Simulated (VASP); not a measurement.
Calculation: PBEsol GGA, VASP's PBE PAW potentials (set 64) (plane waves; VASP).

Input for VASP

KPOINTS:
```
k-points along high-symmetry lines
10
Line-mode
Reciprocal
  0.000000   0.000000   0.000000 ! GAMMA
 -0.000000   0.500000   0.000000 ! M

 -0.000000   0.500000   0.000000 ! M
 -0.333333   0.666667   0.000000 ! K

 -0.333333   0.666667   0.000000 ! K
  0.000000   0.000000   0.000000 ! GAMMA

  0.000000   0.000000   0.000000 ! GAMMA
  0.000000   0.000000   0.500000 ! A

  0.000000   0.000000   0.500000 ! A
 -0.000000   0.500000   0.500000 ! L

 -0.000000   0.500000   0.500000 ! L
 -0.333333   0.666667   0.500000 ! H

 -0.333333   0.666667   0.500000 ! H
  0.000000   0.000000   0.500000 ! A

 -0.000000   0.500000   0.500000 ! L
 -0.000000   0.500000   0.000000 ! M

 -0.333333   0.666667   0.500000 ! H
 -0.333333   0.666667   0.000000 ! K
```

**POSCAR**
```
Ho
3.5478340
  0.4999999335  -0.8660253035   0.0000000000
  0.4999999335   0.8660253035   0.0000000000
  0.0000000000   0.0000000000   1.5353955814
Ho
2
Cartesian
  0.4999999335   0.2886756785   0.3838488953
  0.4999999335  -0.2886756785   1.1515466860
```

INCAR:
```
ICHARG  =  11
LREAL  =  .FALSE.
LORBIT  =  11
EDIFF  =  1E-7
ENCUT  =  400
LMAXMIX  =  6   ! l cut-off of mixed one-centre charges
SYSTEM  =  Ho
NELM  =  100   ! most electronic steps
ALGO  =  Normal   ! blocked Davidson
LWAVE  =  .FALSE.
ISMEAR  =  0   ! Gaussian
SIGMA  =  0.05
LCHARG  =  .FALSE.
GGA  =  PS
PREC  =  Accurate
LASPH  =  .TRUE.
```

POTCAR, in this order: Ho_3 (PBE.64 set). Program: vasp_std. Read from the step before: CHGCAR.

Output

OUTCAR:
```
 ion  position               nearest neighbor table
   1  0.333  0.667  0.250-   2 3.41   2 3.41   2 3.41   2 3.41   2 3.41   2 3.41
   2  0.667  0.333  0.750-   1 3.41   1 3.41   1 3.41   1 3.41   1 3.41   1 3.41
  LATTYP: Found a hexagonal cell.
 ALAT       =     3.5478335739
 C/A-ratio  =     1.5353957658
 Subroutine PRICEL returns:
 Original cell was already a primitive cell.
 Subroutine GETGRP returns: Found 24 space group operations
The static configuration has the point symmetry D_3d.
 The point group associated with its full space group is D_6h.
The dynamic configuration has the point symmetry D_3d.
 Subroutine INISYM returns: Found 24 space group operations
   k-points           NKPTS =     90   k-points in BZ     NKDIM =     90   number of bands    NBANDS=     13
   number of dos      NEDOS =    301   number of ions     NIONS =      2
   total plane-waves  NPLWV =  20736
   dimension x,y,z NGX =    24 NGY =   24 NGZ =   36
   dimension x,y,z NGXF=    48 NGYF=   48 NGZF=   72
   ions per type =               2
   PREC   = accura    normal or accurate (medium, high low for compatibility)
   ISTART =      0    job   : 0-new  1-cont  2-samecut
   ICHARG =     11    charge: 1-file 2-atom 10-const
   ISPIN  =      1    spin polarized calculation?
   LNONCOLLINEAR =      F non collinear calculations
   LSORBIT =      F    spin-orbit coupling
...
```

File OSZICAR:
```
       N       E                     dE             d eps       ncg     rms          rms(c)
DAV:   1     0.590376511815E+02    0.59038E+02   -0.75945E+03  2788   0.108E+03
DAV:   2    -0.642749640029E+01   -0.65465E+02   -0.63968E+02  3445   0.464E+02
DAV:   3    -0.100610377634E+02   -0.36335E+01   -0.34010E+01  3931   0.764E+01
DAV:   4    -0.101949317587E+02   -0.13389E+00   -0.12934E+00  3919   0.945E+00
DAV:   5    -0.101986919729E+02   -0.37602E-02   -0.37075E-02  3934   0.168E+00
DAV:   6    -0.101987932834E+02   -0.10131E-03   -0.10117E-03  3928   0.234E-01
DAV:   7    -0.101987971727E+02   -0.38893E-05   -0.38884E-05  3935   0.437E-02
DAV:   8    -0.101987973267E+02   -0.15402E-06   -0.15439E-06  3231   0.705E-03
DAV:   9    -0.101987973332E+02   -0.65304E-08   -0.63237E-08  2500   0.205E-03
   1 F= -.10198797E+02 E0= -.10196008E+02  d E =-.557960E-02
```

File OUTCAR:
```
 val. band max:        3.1513158691   @ k =   0.0000   0.3889   0.0000

 cond. band min:       3.1698210382   @ k =   0.0000   0.5000   0.5000



 k-point     1 :       0.0000    0.0000    0.0000
  band No.  band energies     occupation
      1     -21.1642      2.00000
      2     -20.5290      2.00000
      3     -20.5290      2.00000
      4     -20.3948      2.00000
      5     -20.3948      2.00000
      6     -20.3259      2.00000
      7      -2.3172      2.00000
      8       0.8114      2.00000
      9       4.5742      0.00000
     10       4.9508      0.00000
     11       4.9509      0.00000
     12       5.5552      0.00000
     13       5.7535      0.00000

 k-point     2 :       0.0000    0.0556    0.0000
  band No.  band energies     occupation
      1     -21.1568      2.00000
      2     -20.5432      2.00000
      3     -20.5341      2.00000
      4     -20.4102      2.00000
      5     -20.3964      2.00000
      6     -20.3298      2.00000
      7      -2.2398      2.00000
      8       0.8857      2.00000
      9       4.4697      0.00000
     10       4.7368      0.00000
     11       5.0239      0.00000
     12       5.6699      0.00000
     13       5.7274      0.00000

 k-point     3 :       0.0000    0.1111    0.0000
  band No.  band energies     occupation
      1     -21.1350      2.00000
      2     -20.5843      2.00000
      3     -20.5487      2.00000
      4     -20.4540      2.00000
      5     -20.4012      2.00000
      6     -20.3415      2.00000
      7      -2.0126      2.00000
      8       1.0987      2.00000
      9       4.1812      0.00000
     10       4.3338      0.00000
     11       5.2447      0.00000
     12       5.4251      0.00000
     13       5.8317      0.00000

 k-point     4 :       0.0000    0.1667    0.0000
  band No.  band energies     occupation
      1     -21.1000      2.00000
      2     -20.6474      2.00000
      3     -20.5703      2.00000
      4     -20.5193      2.00000
...
```

The 4f electrons are frozen in the core of the lanthanide potential, so 4f levels and their magnetism are missing. Ho is a metal here: bands cross the Fermi level, and the "val. band max" and "cond. band min" lines don't mark a gap. The density is held fixed in this step, so its total energy and stress have no physical meaning.

The solid is elemental Ho in the hcp structure. It was relaxed first.
